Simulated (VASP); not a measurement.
All values below come from HSE06 screened hybrid, VASP's PBE PAW potentials (set 64) (plane waves; VASP 6.6.1).

Input for VASP

### KPOINTS
```
Automatic mesh
0
Gamma
1 1 1
0 0 0
```

INCAR:
```
SIGMA  =  0.05   ! width (eV)
GGA  =  PE
LREAL  =  Auto   ! projection in real space or not
ISMEAR  =  0
ENCUT  =  400   ! plane-wave cut-off (eV)
PREC  =  Normal
AEXX  =  0.25
NELECT  =  290.0
EDIFF  =  1E-5
HFSCREEN  =  0.2   ! 1/Angstrom
NELM  =  50   ! most electronic steps
LASPH  =  .TRUE.   ! aspherical one-centre terms
ISIF  =  0
LHFCALC  =  .TRUE.
LWAVE  =  .FALSE.
NELMIN  =  4
ISYM  =  0
LCHARG  =  .FALSE.
ALGO  =  Normal   ! blocked Davidson
PRECFOCK  =  Fast
SYSTEM  =  Al36HN36
```

**POSCAR**
```
Al36HN36
1.0
  4.6932676572  -8.1289780179   0.0000000000
  4.6932676572   8.1289780179   0.0000000000
  0.0000000000   0.0000000000  10.0192026156
Al N H
36 36 1
Direct
  0.2213695963   0.1093802596   0.2472788831
  0.1103422368   0.2220883014   0.9993500717
  0.2227138500   0.1122323575   0.7511502311
  0.1276903001   0.2307576298   0.5037777331
  0.2214672517   0.4456681451   0.2472535602
  0.1106877277   0.5562889009   0.9989410044
  0.2227563740   0.4444283921   0.7511896991
  0.1107287745   0.5563534896   0.4987269158
  0.2216847751   0.7776216436   0.2503815524
  0.1106697966   0.8881274000   0.9989085061
  0.2229662885   0.7784393348   0.7489846646
  0.1107564973   0.8881246555   0.4986663749
  0.5547559554   0.1120742592   0.2538338429
  0.4449216702   0.2218888040   0.9993217746
  0.5566184585   0.1104322726   0.7512667197
  0.4363761325   0.2305988550   0.5037445391
  0.5575065987   0.4454444748   0.2472816601
  0.4449789522   0.5565945819   0.9993165947
  0.5548136736   0.4442509366   0.7511850382
  0.4364363990   0.5393774656   0.5037813535
  0.5548046121   0.7760796511   0.2538295053
  0.4449729830   0.8892808919   0.0022327445
  0.5567060056   0.7800189189   0.7512584578
  0.4449734891   0.8892608244   0.5000939346
  0.8908336215   0.1121478559   0.2538495627
  0.7776034817   0.2219217666   0.0022151224
  0.8871476577   0.1104667228   0.7513048250
  0.7777388491   0.2220360712   0.5000425053
  0.8892660486   0.4451797469   0.2503707145
  0.7788429632   0.5561899005   0.9989547856
  0.8886472319   0.4440476366   0.7490033325
  0.7789583340   0.5562583550   0.4987353103
  0.8892476276   0.7775192594   0.2504107545
  0.7776469948   0.8893154401   0.0022503215
  0.8886535446   0.7783633211   0.7490264806
  0.7777701129   0.8893134472   0.5000595336
  0.2173638293   0.1013936395   0.4341741808
  0.1110100476   0.2223367693   0.1897832973
  0.2219041321   0.1106469528   0.9424569498
  0.1069828919   0.2204592783   0.6978094920
  0.2175134159   0.4496329278   0.4341804618
  0.1100870372   0.5568180133   0.1887106613
  0.2220089396   0.4450967796   0.9424721043
  0.1113410206   0.5557416143   0.6911268443
  0.2219721875   0.7777805397   0.4413969405
  0.1100898752   0.8868283498   0.1886987654
  0.2232047252   0.7785063773   0.9404602067
  0.1113443128   0.8894417517   0.6911075826
  0.5535657741   0.1133986276   0.4446339971
  0.4446523910   0.2220915950   0.1897451159
  0.5564710462   0.1104025664   0.9431683402
  0.4466897765   0.2203059965   0.6978297395
  0.5655651352   0.4495130874   0.4341680684
  0.4447098771   0.5559505306   0.1897278331
  0.5563135375   0.4449192033   0.9424870409
  0.4467430095   0.5600847131   0.6977872720
  0.5535841181   0.7737010014   0.4446429929
  0.4445321143   0.8889682644   0.1936342069
  0.5565348537   0.7796774942   0.9431572558
  0.4448034566   0.8892794605   0.6920175012
  0.8933559477   0.1134888348   0.4446578004
  0.7778613613   0.2222949387   0.1936233703
  0.8872696321   0.1104355736   0.9431872594
  0.7777778801   0.2222308156   0.6919896935
  0.8892258803   0.4450374378   0.4413732773
  0.7800290499   0.5567111409   0.1887441707
  0.8884919917   0.4437070947   0.9404837826
  0.7776386401   0.5556882885   0.6911505809
  0.8892081987   0.7777062124   0.4413739797
  0.7779195727   0.8890533110   0.1936528771
  0.8884767782   0.7783913990   0.9404780938
  0.7778121537   0.8893258559   0.6920312767
  0.3334755430   0.3335715941   0.5633043765
```

POTCAR, in this order: Al N H (PBE.64 set). Program: vasp_gam. Read from the step before: WAVECAR.

The cell is charged, with a uniform compensating background. The supercell is sampled at Γ alone, which is coarse: total energies, pressure and levels can be off, energies of defects by several tenths of an eV.

Problem. Predict the energy per atom (σ→0), largest force.

Solution. 
The energy per atom (σ→0) comes out as -8.496 eV/atom and the largest force is 0.091 eV/Å.

OSZICAR:
```
...
DAV:   4    -0.620183783616E+03    0.76010E-02   -0.32452E-03   408   0.126E-01    0.126E+01
DAV:   5    -0.620181408689E+03    0.23749E-02   -0.84773E-04   416   0.637E-02    0.734E+00
DAV:   6    -0.620180596273E+03    0.81242E-03   -0.21937E-04   394   0.383E-02    0.425E+00
DAV:   7    -0.620180332150E+03    0.26412E-03   -0.82283E-05   408   0.246E-02    0.245E+00
DAV:   8    -0.620180248726E+03    0.83424E-04   -0.22418E-05   256   0.146E-02    0.143E+00
DAV:   9    -0.620180225056E+03    0.23670E-04   -0.15414E-05   210   0.121E-02    0.819E-01
DAV:  10    -0.620180219937E+03    0.51192E-05   -0.62698E-06   224   0.692E-03
   1 F= -.62018022E+03 E0= -.62018022E+03  d E =-.100595E-18
```

The cell is a supercell with a defect, built from AlN (wurtzite): H_i, charge -1. The cell's shape comes from a PBE relaxation. The run is not spin-polarised, so no state with unpaired spins was tried.
